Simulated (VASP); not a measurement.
IrO₂ (rutile) is relaxed at rising pressure, each step from the one before. Symmetry mostly holds the structure type, and other phases were not tried. The k-mesh is the same at every pressure.

```cif
data_Ir2O4
_chemical_formula_sum 'Ir2 O4'
_space_group_name_H-M_alt 'P 1'
_space_group_IT_number 1
_cell_length_a 4.45105
_cell_length_b 4.45105
_cell_length_c 3.14622
_cell_angle_alpha 90.000
_cell_angle_beta 90.000
_cell_angle_gamma 90.000
loop_
_space_group_symop_operation_xyz
  'x, y, z'
loop_
_atom_site_label
_atom_site_type_symbol
_atom_site_fract_x
_atom_site_fract_y
_atom_site_fract_z
_atom_site_occupancy
Ir1 Ir 0.00000 0.00000 0.00000 1
Ir2 Ir 0.50000 0.50000 0.50000 1
O1 O 0.30897 0.30897 0.00000 1
O2 O 0.80897 0.19103 0.50000 1
O3 O 0.19103 0.80897 0.50000 1
O4 O 0.69103 0.69103 0.00000 1
```

These are LDA (Ceperley-Alder, Perdew-Zunger), VASP's LDA PAW potentials (set 64) (plane waves; VASP) values and carry that method's errors. Numerical set-up: 620 eV cut-off, 7×7×10 Γ-centred mesh, first-order Methfessel-Paxton smearing of 0.10 eV, potentials Ir O.

Unless said otherwise, spin-orbit coupling is left out, though it shifts the bands of the heavy elements here.

```csv
P (GPa),V (Å³/atom),H − H(0) (eV/atom),space group,gap on the mesh (eV),k-mesh
0,10.39,0.000,P4_2/mnm,0.00,7×7×10
5,10.23,0.322,P4_2/mnm,0.00,7×7×10
10,10.09,0.640,P4_2/mnm,0.00,7×7×10
20,…,…,P4_2/mnm,0.00,7×7×10
30,…,…,P4_2/mnm,0.00,7×7×10
45,9.29,2.752,P4_2/mnm,0.00,7×7×10
```

**Question.** Some entries are withheld; supply them.

**Answer.** 
- 30, V (Å³/atom): 9.59
- 30, H − H(0) (eV/atom): 1.868
- 20, V (Å³/atom): 9.82
- 20, H − H(0) (eV/atom): 1.261

Pressures at which the relaxation failed are left out.

The compound is IrO2 in the rutile structure.
